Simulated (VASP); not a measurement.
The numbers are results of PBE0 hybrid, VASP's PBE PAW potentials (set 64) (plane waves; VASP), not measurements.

VASP ran on this input.

**INCAR**
```
SYSTEM = NaI
PREC = Accurate
ENCUT = 520
EDIFF = 1E-6
NELM = 60
ALGO = Normal
LREAL = .FALSE.
LASPH = .TRUE.
ISMEAR = 0
SIGMA = 0.05
GGA = PE
AEXX = 0.25
HFRCUT = -1
LHFCALC = .TRUE.
PRECFOCK = Fast
ISYM = 3
LMAXMIX = 4
LWAVE = .FALSE.
LCHARG = .FALSE.
ISIF = 2
```

POSCAR:
```
NaI
1
    0.0000000000     3.1971708418     3.1971708418
    3.1971708418     0.0000000000     3.1971708418
    3.1971708418     3.1971708418     0.0000000000
Na I
1 1
Direct
  0.0000000000   0.0000000000   0.0000000000
  0.5000000000   0.5000000000   0.5000000000
```

KPOINTS:
```
K-points
0
Gamma
  6 6 6
```

POTCAR, in this order: Na_pv I (PBE.64 set). Program: vasp_std. Read from the step before: WAVECAR.

Unless said otherwise, spin-orbit coupling is left out, though it shifts the bands of the heavy elements here.

Q: Estimate the energy per atom (σ→0), band gap (on the k-mesh).

A: 
* **energy per atom (σ→0)**: -3.380 eV/atom
* **band gap (on the k-mesh)**: 5.43 eV

**OSZICAR**
```
...
DAV:   2    -0.676087926271E+01   -0.28308E-02   -0.12210E-02   378   0.149E+00    0.237E+00
DAV:   3    -0.676044282452E+01    0.43644E-03   -0.82086E-04   411   0.506E-01    0.141E+00
DAV:   4    -0.676030239935E+01    0.14043E-03   -0.11610E-04   406   0.165E-01    0.815E-01
DAV:   5    -0.676025557439E+01    0.46825E-04   -0.22593E-05   361   0.608E-02    0.475E-01
DAV:   6    -0.676024065494E+01    0.14919E-04   -0.71454E-06   376   0.279E-02    0.278E-01
DAV:   7    -0.676023648810E+01    0.41668E-05   -0.26630E-06   361   0.149E-02    0.163E-01
DAV:   8    -0.676023562669E+01    0.86141E-06   -0.88921E-07   229   0.872E-03
   1 F= -.67602356E+01 E0= -.67602356E+01  d E =-.650713E-20
```

The compound is NaI in the rock salt structure. This cell is one point of a volume scan, at 0.94 of the reference volume. The cell's shape comes from a PBE relaxation.
